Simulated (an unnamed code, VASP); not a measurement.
# Cross-check of TePtSe between VASP and the unnamed code, part 2 of 2

Aim: how closely do two programs agree when they are given the same cell, functional and k mesh? The cell is taken from a series of runs on this material, whose earlier steps may have relaxed, scaled, displaced or heated it; both programs get it as it stands.

VASP 6.6.1 and the unnamed code.

So far: Starting point; the unnamed code: zone-centre phonons, PBEsol.

### Step 3. VASP: zone-centre phonons, PBEsol

Level of this step: PBEsol; plane waves and PAW (Pt, Se, Te) (VASP).

The same cell, functional and mesh now go to VASP, with its own data sets.

Lines of VASP's logs that name or quote its potential files are left out.

INCAR reads:

```
SYSTEM = TePtSe
PREC = Accurate
ENCUT = 500
EDIFF = 1E-08
NELM = 120
ISMEAR = 0
SIGMA = 0.01
LREAL = .FALSE.
ALGO = Normal
GGA = PS
NBANDS = 17
LASPH = .TRUE.
LORBIT = 11
LWAVE = .FALSE.
LCHARG = .FALSE.
ISIF = 2
IBRION = 8
GGA_COMPAT = .FALSE.
EFERMI = MIDGAP
NELMDL = -8
KPAR = 2
```

POSCAR reads:

```
TePtSe
1.0
    3.8405922581      0.0000000000      0.0000000000
   -1.9202961291      3.3260504611      0.0000000000
    0.0000000000      0.0000000000     30.0000000000
Pt Se Te
1 1 1
Direct
    0.0000000000      0.0000000000      0.3336110262
    0.3333333333      0.6666666667      0.3760500327
    0.6666666667      0.3333333333      0.2870056078
```

KPOINTS reads:

```
Automatic mesh
0
Gamma
9 9 1
0 0 0
```

Potentials, in the order of the species: Pt, Se and Te (PBE family, release 64).

Run with:

```sh
> mpirun -np 2 vasp_std
```

Numbers of over 12 decimals in the logs are rounded to 6 here.

Log:

```text
[banner, memory and clock lines left out]
running    2 mpi-ranks, on    1 nodes
 distrk:  each k-point on    1 cores,    2 groups
 distr:  one band on    1 cores,    1 groups

 POSCAR found type information on POSCAR PtSeTe
 POSCAR found :  3 types and       3 ions
|                                                                             |
|               ----> ADVICE to this user running VASP <----                  |
|                                                                             |
|     You enforced a specific xc type in the INCAR file but a different       |
|     [... a line on the potential file left out ...]
|     I HOPE YOU KNOW WHAT YOU ARE DOING!                                     |
|                                                                             |

 LDA part: xc-table for (Slater+PW92), standard interpolation
 POSCAR, INCAR and KPOINTS ok, starting setup
 FFT: planning ... GRIDC
 FFT: planning ... GRID_SOFT
 FFT: planning ... GRID
 WAVECAR not read
 entering main loop
       N       E                     dE             d eps       ncg     rms          rms(c)
DAV:   1     0.165337800180E+03    0.16534E+03   -0.64514E+03   408   0.868E+02
DAV:   2     0.390903109476E+01   -0.16143E+03   -0.15199E+03   671   0.150E+02
DAV:   3    -0.157308963395E+02   -0.19640E+02   -0.19027E+02   528   0.654E+01
DAV:   4    -0.160854785888E+02   -0.35458E+00   -0.35404E+00   524   0.106E+01
DAV:   5    -0.160926592205E+02   -0.71806E-02   -0.71798E-02   636   0.141E+00
DAV:   6    -0.160927465725E+02   -0.87352E-04   -0.87351E-04   590   0.126E-01
DAV:   7    -0.160927482827E+02   -0.17102E-05   -0.17101E-05   630   0.168E-02
DAV:   8    -0.160927483076E+02   -0.24904E-07   -0.24879E-07   589   0.179E-03    0.126E+01
DAV:   9    -0.154835272834E+02    0.60922E+00   -0.41488E+00   525   0.181E+01    0.769E+00
DAV:  10    -0.153638606696E+02    0.11967E+00   -0.12717E+00   503   0.104E+01    0.300E+00
DAV:  11    -0.153006054912E+02    0.63255E-01   -0.12876E-01   541   0.342E+00    0.715E-01
DAV:  12    -0.152966974791E+02    0.39080E-02   -0.34136E-02   564   0.142E+00    0.238E-01
DAV:  13    -0.152967571563E+02   -0.59677E-04   -0.17846E-03   569   0.298E-01    0.191E-01
DAV:  14    -0.152968738606E+02   -0.11670E-03   -0.35726E-04   552   0.118E-01    0.722E-02
[...]
DAV:  25    -0.152969478277E+02   -0.78389E-06   -0.16495E-08   484   0.802E-04    0.219E-04
DAV:  26    -0.152969487340E+02   -0.90637E-06   -0.88875E-09   443   0.261E-04    0.183E-04
DAV:  27    -0.152969490150E+02   -0.28100E-06   -0.74649E-09   467   0.278E-04    0.107E-04
DAV:  28    -0.152969493443E+02   -0.32925E-06   -0.31733E-09   407   0.181E-04    0.105E-04
DAV:  29    -0.152969494281E+02   -0.83807E-07   -0.13937E-10   444   0.112E-04    0.652E-05
DAV:  30    -0.152969494662E+02   -0.38097E-07    0.27153E-10   410   0.647E-05    0.299E-05
DAV:  31    -0.152969494853E+02   -0.19134E-07    0.39860E-10   419   0.351E-05    0.214E-05
DAV:  32    -0.152969494907E+02   -0.54092E-08    0.50158E-10   432   0.197E-05
   1 F= -.15296949E+02 E0= -.15296949E+02  d E =0.000000E+00
 Linear response reoptimize wavefunctions to high precision
DAV:   1    -0.152969494929E+02   -0.21967E-08    0.52197E-10   420   0.872E-06
DAV:   2    -0.152969494931E+02   -0.16280E-09    0.53851E-10   455   0.213E-06
DAV:   3    -0.152969494931E+02   -0.18190E-11    0.52347E-10   429   0.940E-07
 Linear response DOF=           6
 Linear response progress:
  Degree of freedom:   1/  6
       N       E                     dE             d eps       ncg     rms          rms(c)
RMM:   1    -0.254417645364E+00   -0.25442E+00   -0.25088E-01  2574   0.332E+00
RMM:   2    -0.248684793999E+00    0.57329E-02   -0.74257E-03  2123   0.511E-01    0.200E-01
RMM:   3    -0.248513785319E+00    0.17101E-03   -0.43496E-04  2113   0.128E-01    0.120E-01
RMM:   4    -0.248986853924E+00   -0.47307E-03   -0.70493E-04  2221   0.145E-01    0.213E-02
RMM:   5    -0.248945057991E+00    0.41796E-04   -0.46602E-05  2237   0.421E-02    0.932E-03
RMM:   6    -0.248940325088E+00    0.47329E-05   -0.67817E-06  2337   0.144E-02    0.197E-03
RMM:   7    -0.248926965381E+00    0.13360E-04   -0.12374E-06  2427   0.602E-03    0.132E-03
RMM:   8    -0.248915547194E+00    0.11418E-04   -0.39626E-07  2382   0.273E-03    0.329E-04
RMM:   9    -0.248915969727E+00   -0.42253E-06   -0.28882E-07  2507   0.691E-04    0.149E-04
RMM:  10    -0.248916758004E+00   -0.78828E-06    0.81395E-08  2512   0.312E-04    0.253E-05
RMM:  11    -0.248916999416E+00   -0.24141E-06    0.10834E-08  2538   0.116E-04    0.123E-05
RMM:  12    -0.248917010473E+00   -0.11057E-07    0.28267E-08  2505   0.549E-05    0.537E-06
RMM:  13    -0.248917015323E+00   -0.48501E-08    0.12657E-08  2609   0.410E-05    0.259E-06
 first order change of Fermi-energy  -0.56995E-01
 force on displaced ion       1 direction 1 : -14.365  -0.000   0.000
 Linear response progress:
  Degree of freedom:   2/  6
       N       E                     dE             d eps       ncg     rms          rms(c)
RMM:   1    -0.289431041466E+00   -0.28943E+00   -0.25431E-01   770   0.331E+00
RMM:   2    -0.283596182630E+00    0.58349E-02   -0.74404E-03   641   0.534E-01    0.213E-01
RMM:   3    -0.283381200964E+00    0.21498E-03   -0.61774E-04   653   0.149E-01    0.122E-01
[...]
RMM:  19    -0.283783492565E+00    0.98786E-08   -0.88683E-09   664   0.304E-05    0.619E-07
 first order change of Fermi-energy  -0.10320E+00
 force on displaced ion       1 direction 3 :  -0.000   0.000 -15.249
 Linear response progress:
  Degree of freedom:   3/  6
       N       E                     dE             d eps       ncg     rms          rms(c)
RMM:   1    -0.768960855477E-01   -0.76896E-01    0.66242E-02  3326   0.148E+00
RMM:   2    -0.761392582672E-01    0.75683E-03   -0.25717E-03  2204   0.256E-01    0.105E-01
RMM:   3    -0.761141504671E-01    0.25108E-04   -0.11716E-04  2303   0.553E-02    0.593E-02
RMM:   4    -0.761297330358E-01   -0.15583E-04   -0.30851E-05  2362   0.336E-02    0.619E-03
RMM:   5    -0.761236221377E-01    0.61109E-05   -0.70245E-07  2491   0.616E-03    0.221E-03
RMM:   6    -0.761183041027E-01    0.53180E-05   -0.15834E-07  2490   0.226E-03    0.407E-04
RMM:   7    -0.761187649317E-01   -0.46083E-06   -0.34187E-08  2529   0.638E-04    0.143E-04
RMM:   8    -0.761189720563E-01   -0.20712E-06    0.47752E-09  2541   0.233E-04    0.621E-05
RMM:   9    -0.761189756572E-01   -0.36009E-08   -0.97473E-10  2522   0.100E-04    0.314E-05
 first order change of Fermi-energy   0.42867E+00
 force on displaced ion       2 direction 1 :  -6.988  -0.001   0.001
 Linear response progress:
  Degree of freedom:   4/  6
       N       E                     dE             d eps       ncg     rms          rms(c)
RMM:   1    -0.112408723453E+00   -0.11241E+00    0.59240E-02   917   0.139E+00
RMM:   2    -0.111584866924E+00    0.82386E-03   -0.22601E-03   659   0.245E-01    0.166E-01
RMM:   3    -0.111408811819E+00    0.17606E-03   -0.15007E-04   713   0.565E-02    0.104E-01
RMM:   4    -0.111318709674E+00    0.90102E-04   -0.94917E-05   720   0.488E-02    0.171E-02
RMM:   5    -0.111322954661E+00   -0.42450E-05   -0.13416E-05   731   0.175E-02    0.865E-03
RMM:   6    -0.111338952565E+00   -0.15998E-04   -0.14645E-06   722   0.558E-03    0.329E-03
RMM:   7    -0.111345313693E+00   -0.63611E-05   -0.21075E-07   736   0.221E-03    0.107E-03
RMM:   8    -0.111344266966E+00    0.10467E-05   -0.86708E-08   726   0.141E-03    0.512E-04
RMM:   9    -0.111346565323E+00   -0.22984E-05   -0.18755E-08   728   0.449E-04    0.270E-04
RMM:  10    -0.111348739630E+00   -0.21743E-05   -0.28365E-08   724   0.388E-04    0.173E-04
RMM:  11    -0.111351248272E+00   -0.25086E-05   -0.75833E-08   729   0.363E-04    0.818E-05
RMM:  12    -0.111352818878E+00   -0.15706E-05   -0.10687E-07   771   0.382E-04    0.578E-05
RMM:  13    -0.111353186517E+00   -0.36764E-06   -0.38244E-07   776   0.172E-04    0.334E-05
RMM:  14    -0.111353279522E+00   -0.93005E-07   -0.13711E-08   788   0.113E-04    0.230E-05
RMM:  15    -0.111353255565E+00    0.23957E-07   -0.23926E-08   781   0.883E-05    0.154E-05
RMM:  16    -0.111353278891E+00   -0.23326E-07   -0.82965E-08   796   0.696E-05    0.524E-06
RMM:  17    -0.111353297870E+00   -0.18979E-07   -0.20661E-08   749   0.421E-05    0.409E-06
RMM:  18    -0.111353309596E+00   -0.11726E-07    0.49877E-09   762   0.404E-05    0.119E-06
RMM:  19    -0.111353315437E+00   -0.58411E-08   -0.65464E-09   695   0.289E-05    0.964E-07
 first order change of Fermi-energy   0.16452E+00
 force on displaced ion       2 direction 3 :   0.000   0.000  -9.218
 Linear response progress:
  Degree of freedom:   5/  6
       N       E                     dE             d eps       ncg     rms          rms(c)
RMM:   1    -0.410062651843E-01   -0.41006E-01    0.32247E-02  3446   0.105E+00
RMM:   2    -0.406024135306E-01    0.40385E-03   -0.19589E-03  2329   0.219E-01    0.906E-02
RMM:   3    -0.405505702487E-01    0.51843E-04   -0.93797E-05  2263   0.547E-02    0.581E-02
RMM:   4    -0.405013722043E-01    0.49198E-04   -0.25986E-05  2365   0.298E-02    0.804E-03
RMM:   5    -0.404925471750E-01    0.88250E-05   -0.12537E-06  2474   0.644E-03    0.391E-03
RMM:   6    -0.404863149779E-01    0.62322E-05   -0.26124E-07  2497   0.264E-03    0.131E-03
RMM:   7    -0.404858510224E-01    0.46396E-06   -0.45003E-08  2526   0.698E-04    0.615E-04
RMM:   8    -0.404857366723E-01    0.11435E-06   -0.72460E-08  2539   0.265E-04    0.204E-04
RMM:   9    -0.404857214523E-01    0.15220E-07   -0.23909E-08  2539   0.101E-04    0.839E-05
RMM:  10    -0.404857324642E-01   -0.11012E-07   -0.18657E-08  2463   0.666E-05    0.124E-05
RMM:  11    -0.404857417086E-01   -0.92444E-08   -0.25929E-08  2565   0.341E-05    0.403E-06
 first order change of Fermi-energy  -0.37150E+00
 force on displaced ion       3 direction 1 :  -8.689  -0.000  -0.000
 Linear response progress:
  Degree of freedom:   6/  6
       N       E                     dE             d eps       ncg     rms          rms(c)
RMM:   1    -0.782871273859E-01   -0.78287E-01    0.28895E-02   940   0.104E+00
RMM:   2    -0.772799842358E-01    0.10071E-02   -0.14755E-03   671   0.212E-01    0.149E-01
RMM:   3    -0.770838827214E-01    0.19610E-03   -0.13317E-04   693   0.597E-02    0.100E-01
RMM:   4    -0.769682544948E-01    0.11563E-03   -0.12232E-04   743   0.515E-02    0.239E-02
RMM:   5    -0.769625920417E-01    0.56625E-05   -0.20583E-05   727   0.206E-02    0.124E-02
RMM:   6    -0.769771123251E-01   -0.14520E-04   -0.30320E-06   733   0.828E-03    0.563E-03
RMM:   7    -0.769815669593E-01   -0.44546E-05   -0.27437E-07   737   0.277E-03    0.175E-03
RMM:   8    -0.769822568424E-01   -0.68988E-06   -0.17510E-07   738   0.192E-03    0.116E-03
RMM:   9    -0.769844834404E-01   -0.22266E-05   -0.31449E-08   741   0.615E-04    0.718E-04
RMM:  10    -0.769886270116E-01   -0.41436E-05   -0.47413E-08   726   0.617E-04    0.236E-04
RMM:  11    -0.769913927676E-01   -0.27658E-05   -0.74016E-08   744   0.534E-04    0.231E-04
RMM:  12    -0.769926318039E-01   -0.12390E-05   -0.18857E-07   763   0.280E-04    0.185E-04
RMM:  13    -0.769932487997E-01   -0.61700E-06   -0.32581E-07   771   0.247E-04    0.641E-05
RMM:  14    -0.769933420323E-01   -0.93233E-07   -0.20254E-07   800   0.172E-04    0.297E-05
RMM:  15    -0.769933702595E-01   -0.28227E-07   -0.66654E-08   796   0.123E-04    0.276E-05
RMM:  16    -0.769934186797E-01   -0.48420E-07   -0.49854E-08   788   0.619E-05    0.200E-05
RMM:  17    -0.769934660069E-01   -0.47327E-07    0.33112E-08   813   0.684E-05    0.118E-05
RMM:  18    -0.769934718790E-01   -0.58721E-08    0.27156E-08   737   0.362E-05    0.492E-06
 first order change of Fermi-energy  -0.15386E+00
 force on displaced ion       3 direction 3 :  -0.000   0.000  -9.991
 Linear response finished
```

Parts of OUTCAR (step 3):

```text
ion  position               nearest neighbor table
   1  0.000  0.000  0.334-   2 2.56   2 2.56   2 2.56   3 2.62   3 2.62   3 2.62
   2  0.333  0.667  0.376-   1 2.56   1 2.56   1 2.56
   3  0.667  0.333  0.287-   1 2.62   1 2.62   1 2.62

  LATTYP: Found a hexagonal cell.
 ALAT       =     3.8405922581
 C/A-ratio  =     7.8112952336

 Subroutine GETGRP returns: Found  6 space group operations
 (whereof  6 operations were pure point group operations)

The static configuration has the point symmetry C_3v.

 Found     12 irreducible k-points:

   k-points           NKPTS =     12   k-points in BZ     NKDIM =     12   number of bands    NBANDS=     17

   dimension x,y,z NGX =    28 NGY =   28 NGZ =  224
   dimension x,y,z NGXF=    56 NGYF=   56 NGZF=  448

   ENCUT  =  500.0 eV  36.75 Ry    6.06 a.u.   7.00  7.00 54.70*2*pi/ulx,y,z

   NELECT =      22.0000    total number of electrons

 k-points in reciprocal lattice and weights: Automatic mesh
   0.00000000  0.00000000  0.00000000       0.012
   0.11111111  0.00000000  0.00000000       0.074
   0.22222222  0.00000000  0.00000000       0.074
   0.33333333  0.00000000  0.00000000       0.074
   0.44444444  0.00000000  0.00000000       0.074
   0.11111111  0.11111111  0.00000000       0.074
   0.22222222  0.11111111  0.00000000       0.148
   0.33333333  0.11111111  0.00000000       0.148
   0.44444444  0.11111111  0.00000000       0.074
   0.22222222  0.22222222  0.00000000       0.074
   0.33333333  0.22222222  0.00000000       0.148
   0.33333333  0.33333333  0.00000000       0.025

 average (electrostatic) potential at core
       1 -77.2292       2 -61.1338       3 -97.3559

  Total       -0.0165898     -0.0165898     -0.0166352      0.0000000      0.0000000      0.0000000
  in kB       -0.0693589     -0.0693589     -0.0695489      0.0000000      0.0000000      0.0000000
  external PRESSURE =      -0.0694223 kB  Pullay stress =       0.0000000 kB

  energy-cutoff  :      500.00
  volume of cell :      383.22
      direct lattice vectors                 reciprocal lattice vectors
     3.840592258  0.000000000  0.000000000     0.260376508  0.150328447  0.000000000
    -1.920296129  3.326050461  0.000000000     0.000000000  0.300656894  0.000000000
     0.000000000  0.000000000 30.000000000     0.000000000  0.000000000  0.033333333

 POSITION                                       TOTAL-FORCE (eV/Angst)
 -----------------------------------------------------------------------------------
      0.00000      0.00000     10.00833         0.000000      0.000000     -0.008545
     -0.00000      2.21737     11.28150        -0.000000      0.000000      0.003919
      1.92030      1.10868      8.61017         0.000000     -0.000000      0.004626
 -----------------------------------------------------------------------------------
    total drift:                                0.000000     -0.000000     -0.000057

 Eigenvectors and eigenvalues of the dynamical matrix
 ----------------------------------------------------

   1 f  =    6.291102 THz    39.528158 2PiTHz  209.848564 cm-1    26.017894 meV
             X         Y         Z           dx          dy          dz
      0.000000  0.000000 10.008331    -0.000000   -0.000000   -0.642922
     -0.000000  2.217367 11.281501    -0.000000   -0.000000    0.734452
      1.920296  1.108683  8.610168     0.000000    0.000000    0.217330

   2 f  =    5.965463 THz    37.482107 2PiTHz  198.986416 cm-1    24.671160 meV
             X         Y         Z           dx          dy          dz
      0.000000  0.000000 10.008331    -0.458174    0.532649   -0.000000
     -0.000000  2.217367 11.281501     0.378149   -0.439616    0.000000
      1.920296  1.108683  8.610168     0.268957   -0.312675    0.000000

   3 f  =    5.965463 THz    37.482107 2PiTHz  198.986416 cm-1    24.671160 meV
             X         Y         Z           dx          dy          dz
      0.000000  0.000000 10.008331     0.532649    0.458174   -0.000000
     -0.000000  2.217367 11.281501    -0.439616   -0.378149    0.000000
      1.920296  1.108683  8.610168    -0.312675   -0.268957   -0.000000

   4 f  =    5.214877 THz    32.766039 2PiTHz  173.949574 cm-1    21.566989 meV
             X         Y         Z           dx          dy          dz
      0.000000  0.000000 10.008331    -0.000000   -0.000000    0.317725
     -0.000000  2.217367 11.281501    -0.000000   -0.000000    0.513918
      1.920296  1.108683  8.610168     0.000000    0.000000   -0.796831

   5 f  =    4.547867 THz    28.575094 2PiTHz  151.700529 cm-1    18.808460 meV
             X         Y         Z           dx          dy          dz
      0.000000  0.000000 10.008331     0.093977   -0.109257   -0.000000
     -0.000000  2.217367 11.281501     0.445738   -0.518213   -0.000000
      1.920296  1.108683  8.610168    -0.466609    0.542477   -0.000000

   6 f  =    4.547867 THz    28.575094 2PiTHz  151.700529 cm-1    18.808460 meV
             X         Y         Z           dx          dy          dz
      0.000000  0.000000 10.008331     0.109257    0.093977   -0.000000
     -0.000000  2.217367 11.281501     0.518213    0.445738    0.000000
      1.920296  1.108683  8.610168    -0.542477   -0.466609   -0.000000

   7 f/i=    0.000986 THz     0.006193 2PiTHz    0.032879 cm-1     0.004076 meV
             X         Y         Z           dx          dy          dz
      0.000000  0.000000 10.008331     0.000000   -0.000000    0.696923
     -0.000000  2.217367 11.281501     0.000000   -0.000000    0.443249
      1.920296  1.108683  8.610168     0.000000   -0.000000    0.563763

   8 f/i=    0.001006 THz     0.006321 2PiTHz    0.033556 cm-1     0.004160 meV
             X         Y         Z           dx          dy          dz
      0.000000  0.000000 10.008331     0.404458   -0.567456   -0.000000
     -0.000000  2.217367 11.281501     0.257298   -0.360989   -0.000000
      1.920296  1.108683  8.610168     0.327248   -0.459130   -0.000000

   9 f/i=    0.001006 THz     0.006321 2PiTHz    0.033556 cm-1     0.004160 meV
             X         Y         Z           dx          dy          dz
      0.000000  0.000000 10.008331    -0.567456   -0.404458    0.000000
     -0.000000  2.217367 11.281501    -0.360989   -0.257298    0.000000
      1.920296  1.108683  8.610168    -0.459130   -0.327248    0.000000

 ELASTIC MODULI CONTR FROM IONIC RELAXATION (kBar)
 Direction    XX          YY          ZZ          XY          YZ          ZX
 --------------------------------------------------------------------------------
 XX        -155.5213    -81.4964   -143.0687      0.0000     69.2528     -0.0000
 YY         -81.4964   -155.5213   -143.0687      0.0000    -69.2528      0.0000
 ZZ        -143.0687   -143.0687   -173.5779      0.0000     -0.0000      0.0000
 XY           0.0000      0.0000      0.0000    -37.0125      0.0000     64.6685
 YZ          69.2528    -69.2528     -0.0000      0.0000   -131.2722      0.0000
 ZX          -0.0000      0.0000      0.0000     64.6685      0.0000   -114.3980
 --------------------------------------------------------------------------------
```

### Step 4. Comparison

Known differences besides the potentials themselves: fixed occupations in the unnamed code, narrow Gaussian smearing in VASP; the unnamed code cuts the interaction across the vacuum, VASP repeats the sheet without a dipole correction; the data sets hold 50 valence electrons in the unnamed code (on its default PAW (the set named soft_2) files) and 22 in VASP; the cutoff is 420 eV in the unnamed code and 500 eV in VASP; the unnamed code makes its cores anew for this functional, VASP keeps those of its PBE data sets. Total energies have different zeros and are not compared.

The two programs side by side:

| quantity | unnamed code | VASP | difference |
| --- | --- | --- | --- |
| optical mode 1 to 2 (cm⁻¹) | 151.6 | 151.7 | -0.05 % |
| optical mode 3 (cm⁻¹) | 173.5 | 173.9 | -0.25 % |
| optical mode 4 to 5 (cm⁻¹) | 198.6 | 199.0 | -0.21 % |
| optical mode 6 (cm⁻¹) | 209.5 | 209.8 | -0.19 % |

Modes are paired by rising frequency, not by their patterns, so a pair may set unlike modes beside each other; they are those without the splitting of longitudinal modes. Where the cell holds vacuum, a pressure given here is an average over it and none of the material.

### Step 5. What came out

```
r.m.s. difference of the optical zone-centre modes, each program's sorted by frequency (zone-centre phonons, PBEsol) : 0.34 cm⁻¹
```

**Reading.** The r.m.s. difference of the optical zone-centre modes, each program's sorted by frequency is 0.34 cm⁻¹ (zone-centre phonons, PBEsol). The data sets hold unlike numbers of valence electrons (50 in the unnamed code and 22 in VASP), so part of the differences may come from the potentials. Such differences can come from data sets, numerical settings and the points named under the comparisons, not from the functional's error against experiment.

[Lines on the potential files, build, host, timing and source positions are cut from VASP's logs without a mark.]

[Logs are printed without paths, hosts, clocks, repeated set-up lines and the standing remarks that a program may print on its own settings, such as how far it seeks lower states.]

[Hosts, paths, dates, database ids (printed as entryN), source tags and the programs' standing remarks are cut or masked in the printed files.]

[VASP runs that did not converge can be left out without a line of their own.]
